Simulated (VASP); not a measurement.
Computed with PBE GGA with D3 dispersion (Becke-Johnson damping), VASP's PBE PAW potentials (set 64) (plane waves; VASP).

A VASP calculation is set up with these files.

**KPOINTS**
```
Automatic mesh
0
Gamma
18 18 1
0 0 0
```

**POSCAR**
```
TiS2 monolayer
1.0
  3.3545763489   0.0000000000   0.0000000000
 -1.6772881744   2.9051486917   0.0000000000
  0.0000000000   0.0000000000  18.2193783610
S Ti
2 1
Cart
  1.6772898518   0.9683819289   7.7323588345
 -0.0000016773   1.9367667628  10.4870195265
  0.0000000000   0.0000000000   9.1096891805
```

INCAR:
```
ALGO = Normal
EDIFF = 1E-5
EDIFFG = -0.03
ENCUT = 400
GGA = PE
IBRION = 2
ISIF = 4
ISMEAR = 1
IVDW = 12
LASPH = .True.
LCHARG = .False.
LMAXMIX = 4
LREAL = .False.
LWAVE = .True.
NELM = 100
NELMIN = 4
NSW = 50
PREC = Normal
SIGMA = 0.1
SYSTEM = TiS2 monolayer
```

POTCAR, in this order: S Ti_sv (PBE.64 set). Program: vasp_std.

The run wrote:

### OSZICAR
```
...
DAV:  12    -0.198720966130E+02    0.36356E-02   -0.25661E-02  1760   0.118E+00    0.942E-02
DAV:  13    -0.198722597218E+02   -0.16311E-03   -0.13717E-03  1424   0.315E-01    0.107E-01
DAV:  14    -0.198720812343E+02    0.17849E-03   -0.80051E-04  1496   0.174E-01    0.466E-02
DAV:  15    -0.198722395247E+02   -0.15829E-03   -0.56967E-04  1768   0.149E-01    0.520E-02
DAV:  16    -0.198723241086E+02   -0.84584E-04   -0.43457E-05  1296   0.471E-02    0.316E-02
DAV:  17    -0.198723625795E+02   -0.38471E-04   -0.19295E-05  1176   0.211E-02    0.116E-02
DAV:  18    -0.198723991159E+02   -0.36536E-04   -0.25411E-05  1072   0.295E-02    0.130E-02
DAV:  19    -0.198724467919E+02   -0.47676E-04   -0.37084E-06   880   0.124E-02    0.543E-03
DAV:  20    -0.198724810473E+02   -0.34255E-04   -0.24656E-06   920   0.895E-03    0.575E-03
DAV:  21    -0.198724834483E+02   -0.24010E-05   -0.16259E-06   616   0.119E-02
   1 F= -.20723527E+02 E0= -.20723553E+02  d E =-.207235E+02
       N       E                     dE             d eps       ncg     rms          rms(c)
DAV:   1    -0.199104673043E+02   -0.37986E-01   -0.33775E+00  1184   0.139E+01    0.993E-01
DAV:   2    -0.199202551145E+02   -0.97878E-02   -0.23650E-01  1256   0.305E+00    0.596E-01
DAV:   3    -0.199181314612E+02    0.21237E-02   -0.40388E-02  1472   0.161E+00    0.516E-01
DAV:   4    -0.199168435170E+02    0.12879E-02   -0.91004E-03  1520   0.775E-01    0.299E-01
DAV:   5    -0.199160031812E+02    0.84034E-03   -0.18464E-03  1560   0.343E-01    0.379E-02
DAV:   6    -0.199159803167E+02    0.22865E-04   -0.16829E-04  1304   0.111E-01    0.309E-02
DAV:   7    -0.199159730226E+02    0.72941E-05   -0.16752E-05  1008   0.319E-02
   2 F= -.20765232E+02 E0= -.20765314E+02  d E =-.417052E-01
       N       E                     dE             d eps       ncg     rms          rms(c)
DAV:   1    -0.199178877343E+02   -0.19074E-02   -0.21385E-01  1184   0.348E+00    0.268E-01
DAV:   2    -0.199184762875E+02   -0.58855E-03   -0.14039E-02  1248   0.758E-01    0.138E-01
DAV:   3    -0.199183730778E+02    0.10321E-03   -0.25252E-03  1456   0.401E-01    0.131E-01
DAV:   4    -0.199182757992E+02    0.97279E-04   -0.68555E-04  1584   0.207E-01    0.727E-02
DAV:   5    -0.199182301609E+02    0.45638E-04   -0.12536E-04  1488   0.881E-02    0.118E-02
DAV:   6    -0.199182394117E+02   -0.92508E-05   -0.13297E-05   808   0.321E-02
   3 F= -.20766993E+02 E0= -.20766965E+02  d E =-.434658E-01
       N       E                     dE             d eps       ncg     rms          rms(c)
DAV:   1    -0.199319405461E+02   -0.13710E-01   -0.38191E-01  1184   0.653E+00    0.604E-01
DAV:   2    -0.199294035980E+02    0.25369E-02   -0.73716E-02  1280   0.210E+00    0.495E-01
DAV:   3    -0.199265677688E+02    0.28358E-02   -0.26542E-02  1496   0.131E+00    0.190E-01
DAV:   4    -0.199255096023E+02    0.10582E-02   -0.41515E-03  1496   0.445E-01    0.102E-01
DAV:   5    -0.199254561022E+02    0.53500E-04   -0.25671E-04  1400   0.131E-01    0.264E-02
DAV:   6    -0.199254715759E+02   -0.15474E-04   -0.79090E-05  1512   0.641E-02    0.164E-02
DAV:   7    -0.199255357556E+02   -0.64180E-04   -0.22869E-05   992   0.360E-02    0.614E-03
DAV:   8    -0.199255927624E+02   -0.57007E-04   -0.97441E-06   984   0.202E-02    0.391E-03
DAV:   9    -0.199256337310E+02   -0.40969E-04   -0.41132E-06   928   0.942E-03    0.219E-03
DAV:  10    -0.199256880171E+02   -0.54286E-04   -0.13639E-05  1120   0.129E-02    0.131E-03
DAV:  11    -0.199256969868E+02   -0.89697E-05   -0.11465E-06   864   0.455E-03
   4 F= -.20770216E+02 E0= -.20770275E+02  d E =-.322352E-02
       N       E                     dE             d eps       ncg     rms          rms(c)
DAV:   1    -0.199995397323E+02   -0.73852E-01   -0.34397E+00  1184   0.197E+01    0.176E+00
DAV:   2    -0.199737806882E+02    0.25759E-01   -0.62109E-01  1280   0.603E+00    0.145E+00
DAV:   3    -0.199503380604E+02    0.23443E-01   -0.23182E-01  1512   0.384E+00    0.587E-01
DAV:   4    -0.199414756672E+02    0.88624E-02   -0.36199E-02  1472   0.133E+00    0.300E-01
DAV:   5    -0.199410204031E+02    0.45526E-03   -0.22049E-03  1424   0.386E-01    0.899E-02
DAV:   6    -0.199410486155E+02   -0.28212E-04   -0.85669E-04  1512   0.210E-01    0.581E-02
DAV:   7    -0.199413363148E+02   -0.28770E-03   -0.27555E-04  1264   0.121E-01    0.182E-02
DAV:   8    -0.199415715930E+02   -0.23528E-03   -0.10010E-04  1296   0.631E-02    0.134E-02
DAV:   9    -0.199417880375E+02   -0.21644E-03   -0.64264E-05  1352   0.342E-02    0.680E-03
DAV:  10    -0.199419191949E+02   -0.13116E-03   -0.64304E-05  1384   0.290E-02    0.428E-03
DAV:  11    -0.199419463562E+02   -0.27161E-04   -0.11927E-05  1136   0.128E-02    0.375E-03
DAV:  12    -0.199419490074E+02   -0.26512E-05   -0.33066E-06   952   0.784E-03
   5 F= -.20773805E+02 E0= -.20773890E+02  d E =-.681238E-02
       N       E                     dE             d eps       ncg     rms          rms(c)
DAV:   1    -0.199413281856E+02    0.61817E-03   -0.28255E-02  1184   0.178E+00    0.167E-01
DAV:   2    -0.199411273789E+02    0.20081E-03   -0.55442E-03  1272   0.576E-01    0.134E-01
DAV:   3    -0.199409135325E+02    0.21385E-03   -0.19556E-03  1504   0.357E-01    0.508E-02
DAV:   4    -0.199408370937E+02    0.76439E-04   -0.29786E-04  1472   0.118E-01    0.277E-02
DAV:   5    -0.199408302529E+02    0.68409E-05   -0.19522E-05   944   0.365E-02
   6 F= -.20773826E+02 E0= -.20773919E+02  d E =-.683281E-02
       N       E                     dE             d eps       ncg     rms          rms(c)
DAV:   1    -0.199405767450E+02    0.26035E-03   -0.14003E-01  1184   0.395E+00    0.372E-01
DAV:   2    -0.199395559607E+02    0.10208E-02   -0.27777E-02  1264   0.129E+00    0.298E-01
DAV:   3    -0.199384889745E+02    0.10670E-02   -0.95309E-03  1480   0.793E-01    0.112E-01
DAV:   4    -0.199381089211E+02    0.38005E-03   -0.14517E-03  1448   0.260E-01    0.627E-02
DAV:   5    -0.199380652452E+02    0.43676E-04   -0.10261E-04  1456   0.803E-02    0.153E-02
DAV:   6    -0.199380604357E+02    0.48094E-05   -0.27685E-05   944   0.384E-02
   7 F= -.20773599E+02 E0= -.20773713E+02  d E =-.660595E-02
       N       E                     dE             d eps       ncg     rms          rms(c)
DAV:   1    -0.199406284563E+02   -0.25632E-02   -0.53368E-02  1184   0.243E+00    0.225E-01
DAV:   2    -0.199403249712E+02    0.30349E-03   -0.10231E-02  1272   0.784E-01    0.181E-01
DAV:   3    -0.199399456993E+02    0.37927E-03   -0.35431E-03  1496   0.480E-01    0.696E-02
DAV:   4    -0.199398436450E+02    0.10205E-03   -0.52274E-04  1480   0.158E-01    0.367E-02
DAV:   5    -0.199398380315E+02    0.56135E-05   -0.35470E-05  1368   0.474E-02
   8 F= -.20773813E+02 E0= -.20773917E+02  d E =-.682042E-02
       N       E                     dE             d eps       ncg     rms          rms(c)
DAV:   1    -0.199406751251E+02   -0.83148E-03   -0.90676E-03  1184   0.101E+00    0.954E-02
DAV:   2    -0.199405819449E+02    0.93180E-04   -0.18986E-03  1304   0.336E-01    0.775E-02
DAV:   3    -0.199405077841E+02    0.74161E-04   -0.66048E-04  1488   0.207E-01    0.295E-02
DAV:   4    -0.199404726568E+02    0.35127E-04   -0.97530E-05  1472   0.667E-02    0.162E-02
DAV:   5    -0.199404787182E+02   -0.60614E-05   -0.55619E-06   696   0.197E-02
   9 F= -.20773806E+02 E0= -.20773903E+02  d E =-.681284E-02
       N       E                     dE             d eps       ncg     rms          rms(c)
DAV:   1    -0.199409660366E+02   -0.49338E-03   -0.25131E-02  1184   0.854E-01    0.945E-02
DAV:   2    -0.199410707573E+02   -0.10472E-03   -0.12236E-03  1312   0.232E-01    0.509E-02
DAV:   3    -0.199410722847E+02   -0.15274E-05   -0.55474E-05  1440   0.652E-02    0.284E-02
DAV:   4    -0.199410781232E+02   -0.58385E-05   -0.68483E-05  1072   0.567E-02
  10 F= -.20773950E+02 E0= -.20774063E+02  d E =-.144794E-03
```

**OUTCAR**
```
------------------------ aborting loop because EDIFF is reached ----------------------------------------
 Edisp (eV)   -0.83287
  FORCE on cell =-STRESS in cart. coord.  units (eV):
  Direction    XX          YY          ZZ          XY          YZ          ZX
  --------------------------------------------------------------------------------------
  Total      -0.05456    -0.05456    -0.03991    -0.00000    -0.00000     0.00000
  in kB      -0.49232    -0.49232    -0.36015    -0.00000    -0.00000     0.00000
  external pressure =       -0.45 kB  Pullay stress =        0.00 kB
  volume of cell :      177.56
      direct lattice vectors                 reciprocal lattice vectors
     3.372075016  0.000000000 -0.000000000     0.296553308  0.171215108  0.000000000
    -1.686037508  2.920303035 -0.000000000    -0.000000000  0.342430216  0.000000000
    -0.000000000 -0.000000000 18.030777478     0.000000000  0.000000000  0.055460725
  FREE ENERGIE OF THE ION-ELECTRON SYSTEM (eV)
  ---------------------------------------------------
  free  energy   TOTEN  =       -20.7739504163 eV

  energy  without entropy=      -20.7742878087  energy(sigma->0) =      -20.77406288

 reached required accuracy - stopping structural energy minimisation
```
(Selected blocks of OUTCAR.)

### CONTCAR
```
TiS2 monolayer
   1.00000000000000
     3.3720750162836559    0.0000000000041594   -0.0000000000000000
    -1.6860375080879650    2.9203030351316559   -0.0000000000000000
    -0.0000000000000000   -0.0000000000000000   18.0307774779831753
  S               Ti
     2     1
Direct
     0.6666669999999968    0.3333330000000032    0.4206258959423239
     0.3333330000000032    0.6666669999999968    0.5793741040576761
     0.0000000000000000    0.0000000000000000    0.5000000000000000
```

The cell is a sheet with vacuum, built from TiS2 (1T layered).
